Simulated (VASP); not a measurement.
# Ba2SeS (alpha-NaFeO2 type (invented)) (R-3m) in VASP: single point with PBE

Aim: the single point of Ba2SeS (alpha-NaFeO2 type (invented)) with PBE.

Program: VASP 6.6.1. These are calculated values, not measurements. Logs are shortened: lines on timing, memory, paths and dates and some standing lists are left out, and cuts for length are marked.

**1. The cell of the first run**

Symmetry: R-3m, No. 166, trigonal system. The conventional cell has a = 4.624 Å, b = 4.624 Å, c = 22.679 Å, α = 90.00°, β = 90.00°, γ = 120.00°. Within 4.3 Å of S (site symmetry -3m) lie 6 Ba at 3.24 Å. Within 4.3 Å of Se (site symmetry -3m) lie 6 Ba at 3.31 Å. Within 4.3 Å of Ba (site symmetry 3m) lie 3 S at 3.24 Å and 3 Se at 3.31 Å.

**2. Single point, PBE**

INCAR reads:

```
ALGO = Normal ; EDIFF = 1E-6
ENCUT = 520 ; GGA = PE
ISIF = 2 ; ISMEAR = -1
LASPH = T ; LCHARG = T
LELF = T ; LREAL = F
LVHAR = T ; LWAVE = F
NBANDS = 24 ; NELECT = 32.4
NELM = 100 ; PREC = Accurate
SIGMA = 0.05
```

KPOINTS reads:

```
k-points
0
Gamma
  9 9 9
```

POSCAR reads:

```
Ba2SeS
1.0
    2.3119980058      1.3348325036      7.5597139869
   -2.3119980058      1.3348325036      7.5597139869
    0.0000000000     -2.6696655094      7.5597138982
S Se Ba
1 1 2
Direct
    1.0000000000      0.0000000000      0.0000000000
    0.5000000000      0.5000000000      0.5000000000
    0.2527539630      0.2527539630      0.2527539630
    0.7472460370      0.7472460370      0.7472460370
```

Potentials or basis: VASP PAW PBE potentials, release 64 (S, Se, Ba_sv).

Launch:

```sh
cat potpaw_PBE.64/S/POTCAR potpaw_PBE.64/Se/POTCAR potpaw_PBE.64/Ba_sv/POTCAR > POTCAR
mpirun -np 1 vasp_std > vasp.out
```

OUTCAR:

```text
EDIFF = 1E-6
   ENCUT = 520
   GGA = PE
   ISIF = 2
   ISMEAR = -1
   LASPH = T
   LREAL = F
   NELECT = 32.4
   NELM = 100
   PREC = Accurate

 ion  position               nearest neighbor table
   1  0.000  0.000  0.000-   4 3.24   3 3.24   4 3.24   4 3.24   3 3.24   3 3.24
   2  0.500  0.500  0.500-   3 3.31   4 3.31   3 3.31   3 3.31   4 3.31   4 3.31
   3  0.253  0.253  0.253-   1 3.24   1 3.24   1 3.24   2 3.31   2 3.31   2 3.31   4 4.53   4 4.53
                             4 4.53   4 4.73   4 4.73   4 4.73
   4  0.747  0.747  0.747-   1 3.24   1 3.24   1 3.24   2 3.31   2 3.31   2 3.31   3 4.53   3 4.53
                             3 4.53   3 4.73   3 4.73   3 4.73

  LATTYP: Found a trigonal (rhomboedric) cell.
 ALAT       =     8.0172556499
 COS(alpha) =     0.8336765667

  Lattice vectors:

 A1 = (   2.3119980058,   1.3348325036,   7.5597139869)
 A2 = (  -2.3119980058,   1.3348325036,   7.5597139869)
 A3 = (   0.0000000000,  -2.6696655094,   7.5597138982)

Analysis of symmetry for initial positions (statically):
=====================================================================
 Subroutine PRICEL returns:
 Original cell was already a primitive cell.

 Routine SETGRP: Setting up the symmetry group for a
 trigonal (rhombohedral) supercell.

 Subroutine GETGRP returns: Found 12 space group operations
 (whereof 12 operations were pure point group operations)
 out of a pool of 12 trial point group operations.

The static configuration has the point symmetry D_3d.

Analysis of symmetry for dynamics (positions and initial velocities):
=====================================================================
 Subroutine PRICEL returns:
 Original cell was already a primitive cell.

 Routine SETGRP: Setting up the symmetry group for a
 trigonal (rhombohedral) supercell.

 Subroutine GETGRP returns: Found 12 space group operations
 (whereof 12 operations were pure point group operations)
 out of a pool of 12 trial point group operations.

The dynamic configuration has the point symmetry D_3d.

 Subroutine INISYM returns: Found 12 space group operations
 (whereof 12 operations are pure point group operations),
 and found     1 'primitive' translations

----------------------------------------------------------------------------------------

                                     Primitive cell
[... 92 lines left out ...]
   LASPH  =      T    aspherical Exc in radial PAW
   ENCUT  =  520.0 eV  38.22 Ry    6.18 a.u.  14.91 14.91 14.91*2*pi/ulx,y,z
   NELM   =    100;   NELMIN=  2; NELMDL= -5     # of ELM steps
   EDIFF  = 0.1E-05   stopping-criterion for ELM
   LREAL  =      F    real-space projection
   EDIFFG = 0.1E-04   stopping-criterion for IOM
   NSW    =      0    number of steps for IOM
   IBRION =     -1    ionic relax: 0-MD 1-quasi-New 2-CG
   NFREE  =      0    steps in history (QN), initial steepest desc. (CG)
   ISIF   =      2    stress and relaxation
   ISYM   =      2    0-nonsym 1-usesym 2-fastsym
   POTIM  = 0.5000    time-step for ionic-motion
   TEBEG  =    0.0;   TEEND  =   0.0 temperature during run
   PSTRESS=    0.0 pullay stress
   NELECT =      32.4000    total number of electrons
   NUPDOWN=      -1.0000    fix difference up-down
   EMIN   =  10.00;   EMAX   =-10.00  energy-range for DOS
   EFERMI =   0.00;   METHOD = LEGACY
   ISMEAR =    -1;   SIGMA  =   0.05  broadening in eV -4-tet -1-fermi 0-gaus
   EFERMI_NEDOS =   21; number of points for ismear=-14 and -15
   IALGO  =     38    algorithm
   IMIX   =      4    mixing-type and parameters
     AMIX     =   0.40;   BMIX     =  1.00
     AMIX_MAG =   1.60;   BMIX_MAG =  1.00
  volume/ion in A,a.u.               =      35.00       236.16
  Fermi-wavevector in a.u.,A,eV,Ry     =   1.005155  1.899467 13.746453  1.010336
  Thomas-Fermi vector in A             =   2.137816
   LORBIT       =      0    0 simple, 1 ext, 2 COOP (PROOUT), +10 PAW based schemes
   GGA     = PE    functional components
   LHFCALC =     F    Hartree Fock is set to
   AEXX    =    0.0000 exact exchange contribution
   IVDW    =     0    specifies the selected vdW correction
   LEPSILON=     F    determine dielectric tensor
   LRPA    =     F    only Hartree local field effects (RPA)
 non-spin polarized calculation
  energy-cutoff  :      520.00
  volume of cell :      139.98
 maximum number of plane-waves:      3800
   NGX = 29   NGY = 29   NGZ = 29

 number of electron      32.3999998 magnetization

 Free energy of the ion-electron system (eV)
  ---------------------------------------------------
  ext. energy  EPLUGINS =         0.00000000
  ---------------------------------------------------
  free energy    TOTEN  =       -18.24735952 eV

  energy without entropy =      -18.24047913  energy(sigma->0) =      -18.24391933

 E-fermi :   3.7731     XC(G=0):  -8.5939

 val. band max:        3.7476220618   @ k =   0.3333   0.3333  -0.0000
 cond. band min:       3.8388614888   @ k =  -0.3333   0.4444   0.3333
 fundamental gap:      0.0912394269
 Fermi energy:         3.7730562818

 k-point     1 :       0.0000    0.0000    0.0000
  band No.  band energies     occupation
      1     -25.1129      2.00000
      2     -25.0790      2.00000
      3     -11.1950      2.00000
      4     -10.2282      2.00000
      5     -10.2282      2.00000
      6     -10.1976      2.00000
[... 637 lines left out ...]
     23       6.9726      0.00000
     24       8.0489      0.00000

 [... further k-points ...]

------------------------ aborting loop because EDIFF is reached ----------------------------------------

  FORCE on cell =-STRESS in cart. coord.  units (eV):
  Direction    XX          YY          ZZ          XY          YZ          ZX
  --------------------------------------------------------------------------------------
  -------------------------------------------------------------------------------------
  Total        1.9833265      1.9833265      1.9982859      0.0000000     -0.0000000      0.0000000
  in kB       22.7004201     22.7004201     22.8716396      0.0000000     -0.0000000      0.0000000
  external PRESSURE =      22.7574933 kB  Pullay stress =       0.0000000 kB

 VOLUME and BASIS-vectors are now :
 -----------------------------------------------------------------------------
  energy-cutoff  :      520.00
  volume of cell :      139.98
      direct lattice vectors                 reciprocal lattice vectors
     2.311998006  1.334832504  7.559713987     0.216263162  0.124859594  0.044093382
    -2.311998006  1.334832504  7.559713987    -0.216263162  0.124859594  0.044093382
     0.000000000 -2.669665509  7.559713898     0.000000000 -0.249719191  0.044093374

 POSITION                                       TOTAL-FORCE (eV/Angst)
 -----------------------------------------------------------------------------------
      0.00000      0.00000      0.00000         0.000000     -0.000000      0.000000
      0.00000     -0.00000     11.33957         0.000000     -0.000000     -0.000000
      0.00000     -0.00000      5.73224         0.000000     -0.000000      0.029770
      0.00000     -0.00000     16.94690         0.000000      0.000000     -0.029770
 -----------------------------------------------------------------------------------
    total drift:                               -0.000000     -0.000000     -0.000000

  FREE ENERGIE OF THE ION-ELECTRON SYSTEM (eV)
  ---------------------------------------------------
  free  energy   TOTEN  =       -18.2473595220 eV

  energy  without entropy=      -18.2404791349  energy(sigma->0) =      -18.24391933
```

Run time: 9 min. Hardware: 1 thread of Intel Xeon Platinum 8259CL at 2.50GHz (Skylake/Cascade Lake), shared host; peak memory 0.67 GiB.

What came out:

```yaml
Free_energy: -18.2474 eV
Largest_force: 0.030 eV/Å
```

Forces in eV/Å, atoms in the order of the input:
```
S    0.000  0.000  0.000
Se   0.000  0.000  0.000
Ba   0.000  0.000  0.030
Ba   0.000  0.000 -0.030
```

Levels at points of the mesh, in eV from the Fermi level:
| k point | band 13 | band 14 | band 15 | band 16 | band 17 | band 18 | band 19 | band 20 |
| --- | --- | --- | --- | --- | --- | --- | --- | --- |
| (0.00, 0.00, 0.00) | -3.72 | -2.65 | -2.60 | -2.60 | 0.49 | 1.05 | 1.05 | 1.05 |

Caveat: the cell carries a net charge on a neutralising background, which shifts energy and pressure; the cell is charged against a uniform background, so pressure and absolute levels hang on convention; spin-orbit coupling is left out, which moves the levels of the heavy elements.
